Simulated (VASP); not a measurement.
# CaBrCl: relaxation of the atoms with PBE+D3(BJ)

The system is CaBrCl, a slab with vacuum.

```
Ca Cl Br
1.0
     4.30410    0.00000    0.00000
    -2.15205    3.72746    0.00000
     0.00000    0.00000   32.00000
Ca Cl Br
1 1 1
Direct
  0.00000 0.00000 0.50258
  0.33333 0.66667 0.54561
  0.66667 0.33333 0.45181
```

The cell was built by a generator and needn't be a form met in nature.

The cell isn't the ideal one: biaxial strain +0.040, atoms relaxed.

```
Program                : VASP 6.6.1
Task                   : relaxation of the atoms
Functional             : PBE
Dispersion             : D3(BJ)
Potentials or basis    : VASP PAW PBE potentials, release 64 (Ca_sv, Cl, Br)
Cutoff                 : 520 eV
k mesh                 : 6 × 6 × 1
Occupations            : gaussian, width 0.02 eV
Spin                   : no spin polarisation
Dipole correction      : yes
Further INCAR settings : ALGO = Normal; EDIFF = 1e-06; IBRION = 2; EDIFFG = -0.01; NSW = 60
```

The energy gained by relaxing is 7.6 meV/atom, the ionic steps are 7 and the largest force after relaxing is 0.006 eV/Å. The band gap on the k mesh is 5.37 eV, indirect (least direct gap 5.39 eV) and the dispersion energy per atom is -0.151 eV.

Forces in eV/Å, atoms in the order of the input:
```
Ca   0.000  0.000  0.005
Cl   0.000  0.000  0.001
Br   0.000  0.000 -0.006
```

Step by step:
```tsv
step	energy change (eV)	largest force (eV/Å)	pressure (GPa)
1	0.0000	0.2945	-0.42
2	-0.0074	0.2399	-0.38
3	-0.0208	0.0926	-0.27
4	-0.0071	0.2852	-0.03
5	-0.0226	0.0339	-0.21
6	-0.0226	0.0346	-0.21
7	-0.0227	0.0060	-0.21
```

Final structure:
```cif
data_structure
_symmetry_space_group_name_H-M 'P 1'
_symmetry_Int_Tables_number 1
_cell_length_a 4.3041
_cell_length_b 4.3041
_cell_length_c 32.0000
_cell_angle_alpha 90.000
_cell_angle_beta 90.000
_cell_angle_gamma 120.000
_cell_volume 513.39
loop_
_atom_site_label
_atom_site_type_symbol
_atom_site_fract_x
_atom_site_fract_y
_atom_site_fract_z
_atom_site_occupancy
Ca1 Ca 0.00000 0.00000 0.50259 1
Cl1 Cl 0.33333 0.66667 0.54316 1
Br1 Br 0.66667 0.33333 0.45425 1
```

Levels at points of the mesh, in eV from the valence-band top:
```csv
k point,band 9,band 10,band 11,band 12,band 13,band 14,band 15,band 16
"(0.00, 0.00, 0.00)",-1.23,-0.13,0.00,0.00,5.39,5.89,5.89,6.52
"(0.50, 0.00, 0.00)",-1.19,-0.61,-0.36,-0.25,5.37,6.50,6.81,7.35
```

Wall time 14 min on 1 thread of AMD EPYC 7R43 64-Core Processor (Zen 3), with other jobs on the host, peak memory 0.6 GiB.
